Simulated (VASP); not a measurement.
A convergence study with VASP on NaH (rock salt): one setting is varied, all else stays as given below, so the limit is that of these other settings. ε∞ is the independent-particle value.

```xyz
2
Lattice="0.0000 2.4400 2.4400 2.4400 0.0000 2.4400 2.4400 2.4400 0.0000" Properties=species:S:1:pos:R:3 pbc="T T T"
Na     0.0000     0.0000     0.0000
H      2.4400     2.4400     2.4400
```

Level of theory: PBE GGA, VASP's PBE PAW potentials (set 64) (plane waves; VASP). The tightest run used: 550 eV cut-off, 8×8×8 Γ-centred mesh, Gaussian smearing of 0.050 eV, potentials Na_pv H.

```csv
setting,mean ε∞,bands
NBANDS = 5,2.69,5
NBANDS = 6,2.97,6
NBANDS = 8,3.08,8
```

**Question.** These are the cheaper rows. Estimate the results at NBANDS = 132, and how far the last row shown lies from them.

**Answer.** 
| quantity | tightest run | last row shown is off by |
|---|---|---|
| mean ε∞ | 3.16 | -0.07 |

The compound is NaH in the rock salt structure. The cell was not relaxed at this level.
